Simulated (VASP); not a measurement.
Level of theory: PBEsol GGA with spin-orbit coupling, VASP's PBE PAW potentials (set 64) (plane waves; VASP).

A VASP calculation is set up with these files.

File KPOINTS_OPT:
```
k-points along high-symmetry lines
8
Line-mode
Reciprocal
  0.000000   0.000000   0.000000 ! GAMMA
  0.500000  -0.500000   0.500000 ! H

  0.500000  -0.500000   0.500000 ! H
  0.000000   0.000000   0.500000 ! N

  0.000000   0.000000   0.500000 ! N
  0.000000   0.000000   0.000000 ! GAMMA

  0.000000   0.000000   0.000000 ! GAMMA
  0.250000   0.250000   0.250000 ! P

  0.250000   0.250000   0.250000 ! P
  0.500000  -0.500000   0.500000 ! H

  0.250000   0.250000   0.250000 ! P
  0.000000   0.000000   0.500000 ! N
```

POSCAR:
```
Bi
1
   -1.9529180855     1.9529180855     1.9529180855
    1.9529180855    -1.9529180855     1.9529180855
    1.9529180855     1.9529180855    -1.9529180855
Bi
1
Direct
  1.0000000000   0.0000000000   0.0000000000
```

**KPOINTS**
```
Automatic mesh
0
Gamma
12 12 12
0 0 0
```

INCAR:
```
! general
SYSTEM     = Bi
PREC       = Accurate
ENCUT      = 400   ! plane-wave cut-off (eV)
LREAL      = .False.   ! projection in real space or not
LASPH      = .True.

! electronic loop
EDIFF      = 1E-6   ! SCF stop (eV)
NELM       = 100
ALGO       = Normal
LMAXMIX    = 4

! smearing
ISMEAR     = 0
SIGMA      = 0.05

! functional
GGA        = PS
GGA_COMPAT = .False.

! spin
MAGMOM     = 0 0 0
LSORBIT    = .True.

! output
LWAVE      = .False.
LCHARG     = .False.
```

POTCAR, in this order: Bi_d (PBE.64 set). Program: vasp_ncl.

Output of the run:

**OSZICAR**
```
       N       E                     dE             d eps       ncg     rms          rms(c)
DAV:   1     0.138352874879E+03    0.13835E+03   -0.69350E+03  3186   0.144E+03
DAV:   2     0.626242425744E+01   -0.13209E+03   -0.12899E+03  3318   0.404E+02
DAV:   3    -0.465862152190E+01   -0.10921E+02   -0.10806E+02  3784   0.134E+02
DAV:   4    -0.501213958320E+01   -0.35352E+00   -0.35297E+00  4008   0.258E+01
DAV:   5    -0.502652772514E+01   -0.14388E-01   -0.14387E-01  4590   0.447E+00    0.515E-01
DAV:   6    -0.502448825495E+01    0.20395E-02   -0.47340E-03  4212   0.101E+00    0.288E-01
DAV:   7    -0.502369299346E+01    0.79526E-03   -0.11925E-03  4412   0.460E-01    0.268E-01
DAV:   8    -0.502358082896E+01    0.11216E-03   -0.15027E-04  4946   0.142E-01    0.254E-02
DAV:   9    -0.502357024232E+01    0.10587E-04   -0.35775E-05  3672   0.118E-01    0.417E-03
DAV:  10    -0.502356948892E+01    0.75340E-06   -0.40281E-07  2434   0.115E-02
   1 F= -.50235695E+01 E0= -.50227973E+01  d E =-.154440E-02  mag=     0.0000    -0.0000     0.0000
       N       E                     dE             ncg
```

**OUTCAR**
```
------------------------ aborting loop because EDIFF is reached ----------------------------------------
  FORCE on cell =-STRESS in cart. coord.  units (eV):
  Direction    XX          YY          ZZ          XY          YZ          ZX
  --------------------------------------------------------------------------------------
  Total        0.2662570      0.2662570      0.2662570      0.0000000     -0.0000000      0.0000000
  in kB       14.3185674     14.3185674     14.3185674      0.0000000     -0.0000000      0.0000000
  external PRESSURE =      14.3185674 kB  Pullay stress =       0.0000000 kB
  volume of cell :       29.79
      direct lattice vectors                 reciprocal lattice vectors
    -1.952918085  1.952918085  1.952918085     0.000000000  0.256027124  0.256027124
     1.952918085 -1.952918085  1.952918085     0.256027124  0.000000000  0.256027124
     1.952918085  1.952918085 -1.952918085     0.256027124  0.256027124  0.000000000
 POSITION                                       TOTAL-FORCE (eV/Angst)
 -----------------------------------------------------------------------------------
      0.00000      0.00000      0.00000         0.000000      0.000000      0.000000
 -----------------------------------------------------------------------------------
    total drift:                                0.000000      0.000000     -0.000000
  FREE ENERGIE OF THE ION-ELECTRON SYSTEM (eV)
  ---------------------------------------------------
  free  energy   TOTEN  =        -5.0235694889 eV

  energy  without entropy=       -5.0220250923  energy(sigma->0) =       -5.02279729

 Ion:    1  E_soc:     -1.6880536
```
(Selected blocks of OUTCAR.)

OUTCAR:
```
 val. band max:        8.1551408639   @ k =   0.1667   0.0833   0.0000

 cond. band min:       8.2059300222   @ k =   0.2500   0.1667   0.1667


 Fermi energy:         8.1665265663

 k-point     1 :       0.0000    0.0000    0.0000
  band No.  band energies     occupation
      1     -16.2307      1.00000
      2     -16.2307      1.00000
      3     -16.2307      1.00000
      4     -16.2307      1.00000
      5     -13.3468      1.00000
      6     -13.3468      1.00000
      7     -13.2414      1.00000
      8     -13.2414      1.00000
      9     -13.2414      1.00000
     10     -13.2414      1.00000
     11      -5.4856      1.00000
     12      -5.4856      1.00000
     13      11.2748      0.00000
     14      11.2748      0.00000
     15      14.8847      0.00000
     16      14.8847      0.00000
     17      14.8847      0.00000
     18      14.8847      0.00000
     19      18.0314      0.00000
     20      18.0314      0.00000
     21      18.7987      0.00000
     22      18.7987      0.00000

 k-point     2 :       0.0833    0.0000    0.0000
  band No.  band energies     occupation
      1     -16.2298      1.00000
      2     -16.2298      1.00000
      3     -16.2264      1.00000
      4     -16.2264      1.00000
      5     -13.3400      1.00000
      6     -13.3400      1.00000
      7     -13.2445      1.00000
      8     -13.2445      1.00000
      9     -13.2359      1.00000
     10     -13.2359      1.00000
     11      -5.3521      1.00000
     12      -5.3521      1.00000
     13      10.7988      0.00000
     14      10.7988      0.00000
     15      13.7104      0.00000
     16      13.7104      0.00000
     17      14.5660      0.00000
     18      14.5660      0.00000
     19      17.6776      0.00000
     20      17.6776      0.00000
     21      18.2360      0.00000
     22      18.2366      0.00000

 k-point     3 :       0.1667    0.0000    0.0000
  band No.  band energies     occupation
      1     -16.2277      1.00000
...
```

The structure was generated: Bi was put into the bcc type (Im-3m), which need not be its known phase. It was relaxed first, which changed the volume by -6 %.
